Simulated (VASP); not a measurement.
VASP runs on Zr2Ir (space group I4/mcm) share one base input (PBEsol GGA, plane waves, VASP's PBE PAW potentials (set 64)) and change the settings named in each case.

KPOINTS:
```
Automatic mesh
0
Gamma
5 5 5
0 0 0
```

INCAR:
```
LREAL  =  .FALSE.
GGA  =  PS   # PBEsol
LCHARG  =  .FALSE.
ISIF  =  2   # forces and stress, cell fixed
PREC  =  Accurate
EDIFF  =  1E-6   # SCF stop (eV)
ALGO  =  Normal   # blocked Davidson
NELM  =  100
SIGMA  =  0.1
LWAVE  =  .FALSE.
ENCUT  =  300
LMAXMIX  =  6   # l cut-off of mixed one-centre charges
SYSTEM  =  Zr2Ir
ISMEAR  =  -1   # Fermi-Dirac
LASPH  =  .TRUE.   # aspherical one-centre terms
```

POSCAR:
```
Zr2Ir
6.501780
 -0.5000000000   0.5000000000   0.4455449123
  0.5000000000  -0.5000000000   0.4455449123
  0.5000000000   0.5000000000  -0.4455449123
Zr Ir
4 2
Cartesian
  0.1739700000   0.6739700000  -0.0000000000
  0.3260300000  -0.1739700000   0.4455449123
  0.3260300000   0.1739700000   0.0000000000
  0.1739700000   0.3260300000   0.4455449123
  0.0000000000   0.0000000000   0.6683173685
  0.0000000000   0.0000000000   0.2227724562
```

POTCAR, in this order: Zr_sv Ir (PBE.64 set). Program: vasp_std.

```
change                                                                                                                                                              E(σ→0) (eV/atom)  pressure (GPa)  largest force (eV/Å)    −TS (eV)
------------------------------------------------------------------------------------------------------------------------------------------------------------------  ----------------  --------------  --------------------  ----------
base run                                                                                                                                                                     -9.9904           -4.91                 0.093     -0.2030
GGA removed, POTCAR Zr_sv Ir (LDA.64 set)                                                                                                                                   -10.2902           -8.05                 0.059     -0.2059
GGA_COMPAT = .FALSE., LNONCOLLINEAR = .TRUE., LSORBIT = .TRUE., MAGMOM = 0.0 0.0 0.0 0.0 0.0 0.0 0.0 0.0 0.0 0.0 0.0 0.0 0.0 0.0 0.0 0.0 0.0 0.0, program vasp_ncl          -10.1656      (withheld)            (withheld)     -0.2088
KPOINTS 7×7×7 Γ-centred mesh                                                                                                                                                 -9.9883           -4.90                 0.095     -0.2089
```

Q: Complete the blanks.

A: 
- GGA_COMPAT = .FALSE., LNONCOLLINEAR = .TRUE., LSORBIT = .TRUE., MAGMOM = 0.0 0.0 0.0 0.0 0.0 0.0 0.0 0.0 0.0 0.0 0.0 0.0 0.0 0.0 0.0 0.0 0.0 0.0, program vasp_ncl, pressure (GPa): -4.85
- GGA_COMPAT = .FALSE., LNONCOLLINEAR = .TRUE., LSORBIT = .TRUE., MAGMOM = 0.0 0.0 0.0 0.0 0.0 0.0 0.0 0.0 0.0 0.0 0.0 0.0 0.0 0.0 0.0 0.0 0.0 0.0, program vasp_ncl, largest force (eV/Å): 0.104

Energies of different potentials or functionals have different zeros.  Unless said otherwise, spin-orbit coupling is left out, though it shifts the bands of the heavy elements here. At 300 eV the pressure can carry a Pulay error. The 7×7×7 mesh moves −TS as much as spin-orbit coupling does, so the 5×5×5 mesh doesn't resolve the effect of the coupling on −TS.

Left out are runs that ran out of time, are held back, or changed the cell or the kind of run, fixed moments of cells without a moment, rows past the twelfth, gaps on odd meshes, pressures of charged cells and columns that move by less than the noise.

The structure comes from a computed database's Zr2Ir entry (I4/mcm); how it stands against other phases isn't given here. The cell was not relaxed at this level, forces remain on its atoms.
